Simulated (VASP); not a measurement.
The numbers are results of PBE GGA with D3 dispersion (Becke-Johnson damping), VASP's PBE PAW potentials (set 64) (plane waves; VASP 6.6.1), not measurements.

A VASP calculation is set up with these files.

**KPOINTS**
```
Automatic mesh
0
gamma
6 6 1
```

INCAR:
```
GGA = PE   ! PBE
ISIF = 4
IBRION = 2   ! conjugate gradients
ENCUT = 400   ! plane-wave cut-off (eV)
PREC = Accurate
LASPH = .TRUE.
LCHARG = .FALSE.
IVDW = 12   ! D3, Becke-Johnson
ISMEAR = 0   ! Gaussian
EDIFF = 1E-6   ! SCF stop (eV)
LWAVE = .FALSE.
SYSTEM = ZrSe2 monolayer
NSW = 60   ! most ionic steps
SIGMA = 0.05   ! width (eV)
LREAL = .FALSE.   ! projection in real space or not
ALGO = Normal   ! blocked Davidson
LMAXMIX = 4   ! l cut-off of mixed one-centre charges
EDIFFG = -0.02
NELM = 100   ! most electronic steps
```

POSCAR:
```
ZrSe2 monolayer
1
    3.7620575879     0.0000000000    -0.0000000000
   -1.8810287940     3.2580376728     0.0000000000
   -0.0000000000     0.0000000000    19.2122652246
Se Zr
2 1
Direct
  0.6666670000   0.3333330000   0.4173455424
  0.3333330000   0.6666670000   0.5826544576
  0.0000000000   0.0000000000   0.5000000000
```

POTCAR, in this order: Se Zr_sv (PBE.64 set). Program: vasp_std.

The run wrote:

File OUTCAR:
```
 ion  position               nearest neighbor table
   1  0.667  0.333  0.417-   3 2.69   3 2.69   3 2.69
   2  0.333  0.667  0.583-   3 2.69   3 2.69   3 2.69
   3  0.000  0.000  0.500-   1 2.69   2 2.69   1 2.69   2 2.69   1 2.69   2 2.69
  LATTYP: Found a hexagonal cell.
 ALAT       =     3.7620575879
 C/A-ratio  =     5.1068503806
 Subroutine PRICEL returns:
 Original cell was already a primitive cell.
 Subroutine GETGRP returns: Found 12 space group operations
The static configuration has the point symmetry D_3d.
The dynamic configuration has the point symmetry D_3d.
 Subroutine INISYM returns: Found 12 space group operations
 Subroutine IBZKPT returns following result:
 Found      7 irreducible k-points:

 Following reciprocal coordinates:
            Coordinates               Weight
  0.000000  0.000000  0.000000      1.000000
  0.166667 -0.000000  0.000000      6.000000
  0.333333 -0.000000  0.000000      6.000000
  0.500000  0.000000  0.000000      3.000000
  0.166667  0.166667  0.000000      6.000000
  0.333333  0.166667  0.000000     12.000000
  0.333333  0.333333  0.000000      2.000000
   k-points           NKPTS =      7   k-points in BZ     NKDIM =      7   number of bands    NBANDS=     16
   number of dos      NEDOS =    301   number of ions     NIONS =      3
   total plane-waves  NPLWV =  98784
   dimension x,y,z NGX =    28 NGY =   28 NGZ =  126
   dimension x,y,z NGXF=    56 NGYF=   56 NGZF=  252
   ions per type =               2   1
   PREC   = accura    normal or accurate (medium, high low for compatibility)
   ISTART =      0    job   : 0-new  1-cont  2-samecut
   ICHARG =      2    charge: 1-file 2-atom 10-const
   ISPIN  =      1    spin polarized calculation?
   LNONCOLLINEAR =      F non collinear calculations
   LSORBIT =      F    spin-orbit coupling
   INIWAV =      1    electr: 0-lowe 1-rand  2-diag
   ENCUT  =  400.0 eV  29.40 Ry    5.42 a.u.   6.13  6.13 31.33*2*pi/ulx,y,z
   NELM   =    100;   NELMIN=  2; NELMDL= -5     # of ELM steps
   EDIFF  = 0.1E-05   stopping-criterion for ELM
   LREAL  =      F    real-space projection
   NLSPLINE    = F    spline interpolate recip. space projectors
   LMAXMIX     =    4 max onsite mixed and CHGCAR
   VOSKOWN=      0    Vosko Wilk Nusair interpolation
   EDIFFG = -.2E-01   stopping-criterion for IOM
   NSW    =     60    number of steps for IOM
   NBLOCK =      1;   KBLOCK =     60    inner block; outer block
   IBRION =      2    ionic relax: 0-MD 1-quasi-New 2-CG
   NFREE  =      1    steps in history (QN), initial steepest desc. (CG)
   ISIF   =      4    stress and relaxation
   ISYM   =      2    0-nonsym 1-usesym 2-fastsym
   TEIN   =    0.0    initial temperature
   TEBEG  =    0.0;   TEEND  =   0.0 temperature during run
   SMASS  =  -3.00    Nose mass-parameter (am)
   PSTRESS=    0.0 pullay stress
   NELECT =      24.0000    total number of electrons
   EFERMI =   0.00;   METHOD = LEGACY
   ISMEAR =     0;   SIGMA  =   0.05  broadening in eV -4-tet -1-fermi 0-gaus
   IALGO  =     38    algorithm
   LDIAG  =      T    sub-space diagonalisation (order eigenvalues)
   IMIX   =      4    mixing-type and parameters
     AMIX     =   0.40;   BMIX     =  1.00
     AMIX_MAG =   1.60;   BMIX_MAG =  1.00
     AMIN     =   0.10
   GGA     = PE    functional components
   VOSKOWN =     0    Vosko Wilk Nusair interpolation
   LHFCALC =     F    Hartree Fock is set to
   LHFONE  =     F    Hartree Fock one center treatment
   AEXX    =    0.0000 exact exchange contribution
   IVDW    =    12    specifies the selected vdW correction
   LEPSILON=     F    determine dielectric tensor
   LRPA    =     F    only Hartree local field effects (RPA)
  energy-cutoff  :      400.00
  volume of cell :      235.48
...
```

**OSZICAR**
```
       N       E                     dE             d eps       ncg     rms          rms(c)
DAV:   1     0.172201869079E+03    0.17220E+03   -0.93740E+03   264   0.942E+02
DAV:   2    -0.306226796911E+01   -0.17526E+03   -0.17319E+03   320   0.236E+02
DAV:   3    -0.208978842352E+02   -0.17836E+02   -0.17815E+02   432   0.718E+01
DAV:   4    -0.211927575241E+02   -0.29487E+00   -0.29466E+00   320   0.999E+00
DAV:   5    -0.212102490970E+02   -0.17492E-01   -0.17491E-01   392   0.150E+00    0.137E+01
DAV:   6    -0.196382621173E+02    0.15720E+01   -0.74716E+00   272   0.144E+01    0.559E+00
DAV:   7    -0.195675888709E+02    0.70673E-01   -0.55167E-01   296   0.441E+00    0.209E+00
DAV:   8    -0.195665120088E+02    0.10769E-02   -0.82870E-02   288   0.173E+00    0.502E-01
DAV:   9    -0.195653552909E+02    0.11567E-02   -0.79883E-03   328   0.701E-01    0.202E-01
DAV:  10    -0.195644405913E+02    0.91470E-03   -0.18276E-03   328   0.287E-01    0.849E-02
DAV:  11    -0.195643418082E+02    0.98783E-04   -0.10380E-04   280   0.662E-02    0.308E-02
DAV:  12    -0.195641719944E+02    0.16981E-03   -0.54286E-04   320   0.945E-02    0.249E-02
DAV:  13    -0.195643783778E+02   -0.20638E-03   -0.31010E-05   264   0.336E-02    0.952E-03
DAV:  14    -0.195645284307E+02   -0.15005E-03   -0.48275E-05   304   0.291E-02    0.104E-02
DAV:  15    -0.195646026239E+02   -0.74193E-04   -0.95218E-06   312   0.131E-02    0.326E-03
DAV:  16    -0.195646112591E+02   -0.86352E-05   -0.61138E-06   288   0.792E-03    0.328E-03
DAV:  17    -0.195646352558E+02   -0.23997E-04   -0.90608E-07   200   0.350E-03    0.110E-03
DAV:  18    -0.195646583990E+02   -0.23143E-04   -0.15292E-06   240   0.356E-03    0.606E-04
DAV:  19    -0.195646734702E+02   -0.15071E-04   -0.10323E-06   216   0.261E-03    0.587E-04
DAV:  20    -0.195646766134E+02   -0.31433E-05   -0.12705E-07   216   0.110E-03    0.233E-04
DAV:  21    -0.195646778262E+02   -0.12127E-05   -0.62108E-08   200   0.652E-04    0.844E-05
DAV:  22    -0.195646780170E+02   -0.19079E-06   -0.84965E-09   176   0.292E-04
   1 F= -.20382360E+02 E0= -.20382360E+02  d E =-.203824E+02
       N       E                     dE             d eps       ncg     rms          rms(c)
DAV:   1    -0.195650468184E+02   -0.36899E-03   -0.38395E-03   224   0.342E-01    0.359E-02
DAV:   2    -0.195650491505E+02   -0.23322E-05   -0.16579E-04   240   0.702E-02    0.146E-02
DAV:   3    -0.195650470787E+02    0.20719E-05   -0.46360E-06   320   0.133E-02    0.946E-03
DAV:   4    -0.195650458626E+02    0.12160E-05   -0.37769E-06   240   0.118E-02    0.230E-03
DAV:   5    -0.195650459128E+02   -0.50166E-07   -0.42298E-07   120   0.447E-03
   2 F= -.20382415E+02 E0= -.20382415E+02  d E =-.551042E-04
```

OUTCAR:
```
------------------------ aborting loop because EDIFF is reached ----------------------------------------
 Edisp (eV)   -0.81737
  FORCE on cell =-STRESS in cart. coord.  units (eV):
  Direction    XX          YY          ZZ          XY          YZ          ZX
  --------------------------------------------------------------------------------------
  Total       0.02591     0.02591    -0.00349    -0.00000     0.00000     0.00000
  in kB       0.17630     0.17630    -0.02375    -0.00000     0.00000     0.00000
  external pressure =        0.11 kB  Pullay stress =        0.00 kB
  volume of cell :      235.48
      direct lattice vectors                 reciprocal lattice vectors
     3.762357794 -0.000000000  0.000000000     0.265790777  0.153454366 -0.000000000
    -1.881178897  3.258297659  0.000000000     0.000000000  0.306908731 -0.000000000
     0.000000000  0.000000000 19.209199375    -0.000000000 -0.000000000  0.052058390
  FREE ENERGIE OF THE ION-ELECTRON SYSTEM (eV)
  ---------------------------------------------------
  free  energy   TOTEN  =       -20.3824148569 eV

  energy  without entropy=      -20.3824148562  energy(sigma->0) =      -20.38241486

 reached required accuracy - stopping structural energy minimisation
```
(Selected blocks of OUTCAR.)

### CONTCAR
```
ZrSe2 monolayer
   1.00000000000000
     3.7623577939257968   -0.0000000000000479    0.0000000000000000
    -1.8811788970129437    3.2582976592466624    0.0000000000000000
     0.0000000000000000    0.0000000000000000   19.2091993748042889
  Se              Zr
     2     1
Direct
     0.6666669999999968    0.3333330000000032    0.4172776953154722
     0.3333330000000032    0.6666669999999968    0.5827223046845278
     0.0000000000000000    0.0000000000000000    0.5000000000000000
```

The cell holds a wide vacuum, so values per volume refer to the whole cell.

The cell is a sheet with vacuum, built from a generated structure.
